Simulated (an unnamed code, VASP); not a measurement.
# Al5Ga3As8: VASP beside the unnamed code, part 2 of 2

Aim: how closely do two programs agree when they are given the same cell, functional and k mesh? The cell is taken from a series of runs on this material, whose earlier steps may have relaxed, scaled, displaced or heated it; both programs get it as it stands.

VASP 6.6.1 and the unnamed code.

So far: Starting point; the unnamed code: relaxation of cell and atoms, r2SCAN.

## (3) VASP: relaxation of cell and atoms, r2SCAN

Level of this step: r2SCAN; plane waves and PAW (As, Ga_d, Al) (VASP).

The same cell, functional, mesh and smearing now go to VASP, with its own data sets.

Lines of VASP's logs that name or quote its potential files are left out.

The input, INCAR:

```
SYSTEM = Al5Ga3As8
PREC = Accurate
ENCUT = 550
EDIFF = 1E-07
NELM = 120
ISMEAR = -1
SIGMA = 0.02
LREAL = .FALSE.
ALGO = Normal
METAGGA = R2SCAN
LASPH = .TRUE.
NBANDS = 63
LORBIT = 11
LWAVE = .FALSE.
LCHARG = .FALSE.
ISIF = 3
IBRION = 2
NSW = 80
EDIFFG = -0.005
GGA_COMPAT = .FALSE.
NELMIN = 4
EFERMI = MIDGAP
LMIXTAU = .TRUE.
KPAR = 4
```

The input, POSCAR:

```
Al5Ga3As8
1.0
    0.0000000000      5.6573750000      5.6573750000
    5.6573750000      0.0000000000      5.6573750000
    5.6573750000      5.6573750000      0.0000000000
As Ga Al
8 3 5
Direct
    0.3750000000      0.3750000000      0.3750000000
    0.3750000000      0.3750000000      0.8750000000
    0.3750000000      0.8750000000      0.3750000000
    0.3750000000      0.8750000000      0.8750000000
    0.8750000000      0.3750000000      0.3750000000
    0.8750000000      0.3750000000      0.8750000000
    0.8750000000      0.8750000000      0.3750000000
    0.8750000000      0.8750000000      0.8750000000
    0.5000000000      0.0000000000      0.5000000000
    0.5000000000      0.5000000000      0.0000000000
    0.5000000000      0.5000000000      0.5000000000
    0.0000000000      0.0000000000      0.0000000000
    0.0000000000      0.0000000000      0.5000000000
    0.0000000000      0.5000000000      0.0000000000
    0.0000000000      0.5000000000      0.5000000000
    0.5000000000      0.0000000000      0.0000000000
```

The input, KPOINTS:

```
Automatic mesh
0
Gamma
4 4 4
0 0 0
```

Potentials, in the order of the species: As, Ga_d and Al (PBE family, release 64).

The run is started by

```sh
mpirun -np 4 vasp_std
```

Numbers of over 12 decimals in the logs are rounded to 6 here.

Log:

```text
[banner, memory and clock lines left out]
running    4 mpi-ranks, on    1 nodes
 distrk:  each k-point on    1 cores,    4 groups
 distr:  one band on    1 cores,    1 groups

 POSCAR found type information on POSCAR AsGaAl
 POSCAR found :  3 types and      16 ions
|                                                                             |
|               ----> ADVICE to this user running VASP <----                  |
|                                                                             |
|     You enforced a specific xc type in the INCAR file but a different       |
|     [... a line on the potential file left out ...]
|     I HOPE YOU KNOW WHAT YOU ARE DOING!                                     |
|                                                                             |

 LDA part: xc-table for (None), standard interpolation
 POSCAR, INCAR and KPOINTS ok, starting setup
 FFT: planning ... GRIDC
 FFT: planning ... GRID_SOFT
 FFT: planning ... GRID
 WAVECAR not read
 entering main loop
       N       E                     dE             d eps       ncg     rms          rms(c)
DAV:   1     0.627340907516E+03    0.62734E+03   -0.39009E+04  1683   0.167E+03
DAV:   2    -0.717648656651E+02   -0.69911E+03   -0.65708E+03  1870   0.451E+02
DAV:   3    -0.197589374443E+03   -0.12582E+03   -0.12047E+03  1930   0.150E+02
DAV:   4    -0.206712214935E+03   -0.91228E+01   -0.90139E+01  2117   0.402E+01
DAV:   5    -0.206992859369E+03   -0.28064E+00   -0.28005E+00  2252   0.721E+00    0.114E+01
DAV:   6    -0.199209691567E+03    0.77832E+01   -0.47488E+00  2158   0.154E+01    0.640E+00
DAV:   7    -0.191826975723E+03    0.73827E+01   -0.20740E+00  1836   0.640E+00    0.280E+00
DAV:   8    -0.194960020660E+03   -0.31330E+01   -0.26016E+00  1831   0.608E+00    0.997E-01
DAV:   9    -0.193982785838E+03    0.97723E+00   -0.38113E-01  1802   0.342E+00    0.784E-01
DAV:  10    -0.194414178295E+03   -0.43139E+00   -0.17992E-01  1794   0.192E+00    0.408E-01
DAV:  11    -0.194569711239E+03   -0.15553E+00   -0.17265E-01  1764   0.201E+00    0.195E-01
DAV:  12    -0.194575603916E+03   -0.58927E-02   -0.20412E-02  1886   0.823E-01    0.192E-01
DAV:  13    -0.194576863527E+03   -0.12596E-02   -0.72377E-04  2073   0.133E-01    0.172E-01
DAV:  14    -0.194579552459E+03   -0.26889E-02   -0.20039E-03  1862   0.201E-01    0.459E-02
DAV:  15    -0.194579363940E+03    0.18852E-03   -0.52745E-04  2165   0.121E-01    0.702E-02
DAV:  16    -0.194579557193E+03   -0.19325E-03   -0.14633E-04  1818   0.534E-02    0.308E-02
DAV:  17    -0.194579495944E+03    0.61250E-04   -0.41898E-05  1924   0.439E-02    0.247E-02
DAV:  18    -0.194579611921E+03   -0.11598E-03   -0.16046E-04  1743   0.752E-02    0.271E-02
DAV:  19    -0.194579672267E+03   -0.60346E-04   -0.36411E-05  1908   0.287E-02    0.610E-03
DAV:  20    -0.194579672564E+03   -0.29768E-06   -0.37584E-06  1935   0.868E-03    0.369E-03
DAV:  21    -0.194579676130E+03   -0.35660E-05   -0.83444E-07  1844   0.520E-03    0.338E-03
DAV:  22    -0.194579673879E+03    0.22519E-05   -0.73701E-07  1789   0.532E-03    0.177E-03
DAV:  23    -0.194579676506E+03   -0.26277E-05   -0.16101E-06  1697   0.565E-03    0.250E-03
DAV:  24    -0.194579676596E+03   -0.89738E-07   -0.11012E-07  1440   0.160E-03
   1 F= -.19457968E+03 E0= -.19457968E+03  d E =-.194580E+03
[...]
2 F= -.19458576E+03 E0= -.19458576E+03  d E =-.608048E-02
[...]
3 F= -.19458777E+03 E0= -.19458777E+03  d E =-.809512E-02
[...]
4 F= -.19458777E+03 E0= -.19458777E+03  d E =-.808969E-02
[...]
5 F= -.19458840E+03 E0= -.19458840E+03  d E =-.638076E-03
[...]
6 F= -.19458856E+03 E0= -.19458856E+03  d E =-.789138E-03
[...]
7 F= -.19458856E+03 E0= -.19458856E+03  d E =-.790509E-03
 curvature:  -0.86 expect dE=-0.531E-05 dE for cont linesearch -0.614E-12
 trial: gam= 0.00724 g(F)=  0.557E-05 g(S)=  0.578E-06 ort =-0.264E-07 (trialstep = 0.108E+01)
 search vector abs. value=  0.620E-05
 bond charge predicted
       N       E                     dE             d eps       ncg     rms          rms(c)
DAV:   1    -0.194588560526E+03   -0.37948E-05   -0.27201E-04  1775   0.610E-02    0.675E-03
DAV:   2    -0.194588561092E+03   -0.56581E-06   -0.15104E-05  2028   0.188E-02    0.380E-03
DAV:   3    -0.194588560447E+03    0.64501E-06   -0.13095E-06  2377   0.545E-03    0.182E-03
DAV:   4    -0.194588560311E+03    0.13597E-06   -0.28702E-07  1677   0.253E-03    0.437E-04
DAV:   5    -0.194588560330E+03   -0.18968E-07   -0.11295E-07  1200   0.178E-03
   8 F= -.19458856E+03 E0= -.19458856E+03  d E =-.353223E-05
 trial-energy change:   -0.000004  1 .order   -0.000004   -0.000007   -0.000002
 step:   1.5242(harm=  1.5242)  dis= 0.00030  next Energy=  -194.588561 (dE=-0.468E-05)
 reached required accuracy - stopping structural energy minimisation
```

Parts of OUTCAR (step 3):

```text
ion  position               nearest neighbor table
   1  0.375  0.375  0.375-   9 2.45  10 2.45  15 2.45  11 2.45
   2  0.375  0.375  0.875-  11 2.45  14 2.45  16 2.45  10 2.45
   3  0.375  0.875  0.375-  11 2.45  13 2.45  16 2.45   9 2.45
   4  0.375  0.875  0.875-   9 2.45  10 2.45  12 2.45  16 2.45
   5  0.875  0.375  0.375-  11 2.45  13 2.45  14 2.45  15 2.45
   6  0.875  0.375  0.875-  10 2.45  12 2.45  15 2.45  14 2.45
   7  0.875  0.875  0.375-   9 2.45  12 2.45  15 2.45  13 2.45
   8  0.875  0.875  0.875-  13 2.45  14 2.45  16 2.45  12 2.45
   9  0.500  0.000  0.500-   1 2.45   4 2.45   7 2.45   3 2.45
  10  0.500  0.500  0.000-   1 2.45   4 2.45   6 2.45   2 2.45
  11  0.500  0.500  0.500-   2 2.45   3 2.45   5 2.45   1 2.45
  12  0.000  0.000  0.000-   4 2.45   6 2.45   7 2.45   8 2.45
  13  0.000  0.000  0.500-   3 2.45   5 2.45   8 2.45   7 2.45
  14  0.000  0.500  0.000-   2 2.45   5 2.45   8 2.45   6 2.45
  15  0.000  0.500  0.500-   1 2.45   6 2.45   7 2.45   5 2.45
  16  0.500  0.000  0.000-   2 2.45   3 2.45   8 2.45   4 2.45

  LATTYP: Found a face centered cubic cell.
 ALAT       =    11.3147500000

 Subroutine GETGRP returns: Found  6 space group operations
 (whereof  2 operations were pure point group operations)

The static configuration has the point symmetry C_1h.
 The point group associated with its full space group is C_3v.

 Found     13 irreducible k-points:

   k-points           NKPTS =     13   k-points in BZ     NKDIM =     13   number of bands    NBANDS=     63

   dimension x,y,z NGX =    64 NGY =   64 NGZ =   64
   dimension x,y,z NGXF=   128 NGYF=  128 NGZF=  128

   ENCUT  =  550.0 eV  40.42 Ry    6.36 a.u.  15.30 15.30 15.30*2*pi/ulx,y,z

   NELECT =      94.0000    total number of electrons

 k-points in reciprocal lattice and weights: Automatic mesh
   0.00000000  0.00000000  0.00000000       0.016
   0.25000000  0.00000000  0.00000000       0.031
   0.00000000  0.25000000  0.00000000       0.094
   0.50000000  0.00000000  0.00000000       0.016
   0.00000000  0.50000000  0.00000000       0.047
   0.25000000  0.25000000  0.00000000       0.094
   0.50000000  0.25000000  0.00000000       0.094
   0.00000000  0.50000000  0.25000000       0.188
   0.25000000  0.00000000  0.50000000       0.094
  -0.25000000  0.25000000  0.00000000       0.094
   0.00000000 -0.25000000  0.25000000       0.094
   0.50000000  0.50000000  0.00000000       0.047
  -0.25000000  0.50000000  0.25000000       0.094

 average (electrostatic) potential at core
       1 -54.5932       2 -54.5005       3 -54.5005       4 -54.5005       5 -54.4105
       6 -54.4105       7 -54.4105       8 -54.3257       9 -71.0682      10 -71.0682
      11 -71.0682      12 -79.4522      13 -79.4522      14 -79.4522      15 -79.4312
      16 -79.4314

 E-fermi :   4.3196

 k-point     1 :       0.0000    0.0000    0.0000
  band No.  band energies     occupation
    ...
     43       2.6431      2.00000
     44       2.6523      2.00000
     45       3.5839      2.00000
     46       3.5966      2.00000
     47       3.5966      2.00000
     48       5.0427      0.00000
     49       5.2679      0.00000
     50       5.2679      0.00000
     51       5.3884      0.00000
     52       5.4008      0.00000
    ...

 k-point     2 :       0.2500    0.0000    0.0000
  band No.  band energies     occupation
    ...
     43       2.3603      2.00000
     44       2.7120      2.00000
     45       2.7120      2.00000
     46       3.4155      2.00000
     47       3.4155      2.00000
     48       5.5640      0.00000
     49       5.6941      0.00000
     50       5.6941      0.00000
     51       5.8475      0.00000
     52       6.3648      0.00000
    ...

 k-point     3 :       0.0000    0.2500    0.0000
  band No.  band energies     occupation
    ...
     43       2.3543      2.00000
     44       2.7313      2.00000
     45       2.7313      2.00000
     46       3.4012      2.00000
     47       3.4057      2.00000
     48       5.5351      0.00000
     49       5.6556      0.00000
     50       5.7322      0.00000
     51       5.8853      0.00000
     52       6.1525      0.00000
    ...

  Total        0.0012840      0.0012840      0.0012840      0.0016389     -0.0016389      0.0016389
  in kB        0.0056285      0.0056285      0.0056285      0.0071840     -0.0071840      0.0071840
  external PRESSURE =       0.0056285 kB  Pullay stress =       0.0000000 kB

  energy-cutoff  :      550.00
  volume of cell :      365.50
      direct lattice vectors                 reciprocal lattice vectors
     0.000381528  5.674613287  5.674613287    -0.088114693  0.088114693  0.088114693
     5.674994815 -0.000000000  5.674994815     0.088108769 -0.088108769  0.088102845
     5.674994815  5.674994815 -0.000000000     0.088108769  0.088102845 -0.088108769

 POSITION                                       TOTAL-FORCE (eV/Angst)
 -----------------------------------------------------------------------------------
      4.25863      4.25386      4.25386         0.000197     -0.000197     -0.000197
      7.09391      7.09358      4.25072        -0.000138      0.000138      0.000448
      7.09391      4.25072      7.09358        -0.000138      0.000448      0.000138
      9.93676      7.09358      7.09358        -0.000448      0.000138      0.000138
      4.25322      7.09651      7.09651        -0.000743     -0.000430     -0.000430
      7.09098      9.93426      7.09651         0.000430      0.000743     -0.000430
      7.09098      7.09651      9.93426         0.000430     -0.000430      0.000743
      9.93134      9.93115      9.93115        -0.001545      0.001545      0.001545
      8.51057      5.67691      8.51225         0.000255     -0.000255     -0.000411
      8.51057      8.51225      5.67691         0.000255     -0.000411     -0.000255
      5.67523      5.67691      5.67691         0.000411     -0.000255     -0.000255
      0.00043      5.67151      5.67151         0.000528      0.000165      0.000165
      2.84099      8.51206      5.67151        -0.000165     -0.000528      0.000165
      2.84099      5.67151      8.51206        -0.000165      0.000165     -0.000528
      5.67875      8.50874      8.50874         0.000998     -0.000998     -0.000998
     11.34685      8.51564      8.51564        -0.000163      0.000163      0.000163
 -----------------------------------------------------------------------------------
    total drift:                               -0.002750      0.002751      0.002751

  FREE ENERGIE OF THE ION-ELECTRON SYSTEM (eV)
  ---------------------------------------------------
  free  energy   TOTEN  =      -194.5885603299 eV

  energy  without entropy=     -194.5885603299  energy(sigma->0) =     -194.58856033

 reached required accuracy - stopping structural energy minimisation

 total charge
# of ion       s       p       d       tot
------------------------------------------
    1        1.200   1.655   0.030   2.885
    2        1.196   1.681   0.028   2.905
    3        1.196   1.681   0.028   2.905
    4        1.196   1.681   0.028   2.905
    5        1.192   1.708   0.027   2.926
    6        1.192   1.708   0.027   2.926
    7        1.192   1.708   0.027   2.926
    8        1.188   1.734   0.025   2.948
    9        0.843   0.775   9.998  11.615
   10        0.843   0.775   9.998  11.615
   11        0.843   0.775   9.998  11.615
   12        0.400   0.378   0.000   0.778
   13        0.400   0.378   0.000   0.778
   14        0.400   0.378   0.000   0.778
   15        0.400   0.379   0.000   0.779
   16        0.400   0.379   0.000   0.779
--------------------------------------------------
tot         14.079  17.772  30.212  62.063

[... 3 further parts left out ...]
```

CONTCAR:

```
Al5Ga3As8
   1.00000000000000
     0.0003815280295550    5.6746132874104536    5.6746132874104536
     5.6749948154400078   -0.0000000000000000    5.6749948154400078
     5.6749948154400078    5.6749948154400078   -0.0000000000000000
  As              Ga              Al
     8     3     5
Direct
     0.3744077144416504    0.3751974285194498    0.3751974285194498
     0.3745225446025871    0.3745292855649892    0.8754740849162119
     0.3745225446025871    0.8754740849162119    0.3745292855649892
     0.3745225446025871    0.8754740849162119    0.8754740849162119
     0.8758415492278714    0.3747043614858497    0.3747043614858497
     0.8758415492278714    0.3747043614858497    0.8747497278004293
     0.8758415492278714    0.8747497278004293    0.3747043614858497
     0.8750633438813747    0.8749788853728750    0.8749788853728750
     0.5003673152321165    0.9996240830002532    0.5000043008838150
     0.5003673152321165    0.5000043008838150    0.9996240830002532
     0.5003673152321165    0.5000043008838150    0.5000043008838150
     0.9994484764510908    0.0000040541977855    0.0000040541977855
     0.9994484764510908    0.0000040541977855    0.5005434151533384
     0.9994484764510908    0.5005434151533384    0.0000040541977855
     0.9991079902425446    0.5002973365858185    0.5002973365858185
     0.5008812948934326    0.9997062350355225    0.9997062350355225
```

The run keeps the 6 symmetry operations of its start, so it cannot find a distortion of lower symmetry.

## (4) Comparison

Known differences besides the potentials themselves: VASP keeps PBE cores, the unnamed code makes them for the functional; the data sets hold 174 valence electrons in the unnamed code (on its PAW soft_1 files) and 94 in VASP; the cutoff is 600 eV in the unnamed code and 550 eV in VASP; the unnamed code adds a Pulay correction to the stress that steers its cell, VASP none. Total energies have different zeros and are not compared.

Both answers:

```
                                         quantity  unnamed   VASP  difference
                                      volume (Å³)  365.23  365.50     -0.07 %
edge a after relaxation, in the typed setting (Å)   8.023   8.025     -0.02 %
```

## (5) Outcome

```
difference in volume (relaxation of cell and atoms, r2SCAN) : -0.072 %
```

What this shows: The difference in volume is -0.072 % (relaxation of cell and atoms, r2SCAN), within the 1.2 % picked in this series as the mark of a large difference, as far as the stopping tolerances let one tell. The data sets hold unlike numbers of valence electrons (174 in the unnamed code and 94 in VASP), so part of the differences may come from the potentials. How closely two codes agree says nothing of how well the functional describes the real material.

[Lines on the potential files, build, host, timing and source positions are cut from VASP's logs without a mark.]

[Logs are printed without paths, hosts, clocks, repeated set-up lines and the standing remarks that a program may print on its own settings, such as how far it seeks lower states.]

[Hosts, paths, dates, database ids (printed as entryN), source tags and the programs' standing remarks are cut or masked in the printed files.]

[VASP runs that did not converge can be left out without a line of their own.]
